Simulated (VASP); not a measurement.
A cell of CdF2 (fluorite) near equilibrium:

```xyz
3
Lattice="0.0000 2.7463 2.7463 2.7463 0.0000 2.7463 2.7463 2.7463 0.0000" Properties=species:S:1:pos:R:3 pbc="T T T"
Cd     2.7463     0.0000     2.7463
F      1.3731     1.3731     1.3731
F      4.1194     4.1194     4.1194
```

All values below come from PBE GGA, VASP's PBE PAW potentials (set 64) (plane waves; VASP).

| run | ΔE (meV/atom) | σxx | σyy | σzz | largest shear component, with its sign (GPa) | largest force (eV/Å) | gap (eV) |
|---|---|---|---|---|---|---|---|
| as it is | 0.0 | -0.22 | -0.22 | -0.22 | 0.00 | 0.000 | 2.87 |
| after one change | 0.8 | -0.13 | -0.12 | -0.12 | -0.60 | 0.040 | 2.87 |
Stress is in GPa, positive when the cell is compressed; gaps are those on the k-mesh, and 0.00 means metallic.

### Question
Which change was made?
A) isotropic strain of -3.0 %
B) shear strain γ_yz = +3.0 %
C) atom 3 (F) moved by -0.150 Å along y
D) atom 1 (Cd) moved by 0.150 Å along y

### Answer
B, shear strain γ_yz = +3.0 %

The compound is CdF2 in the fluorite structure.
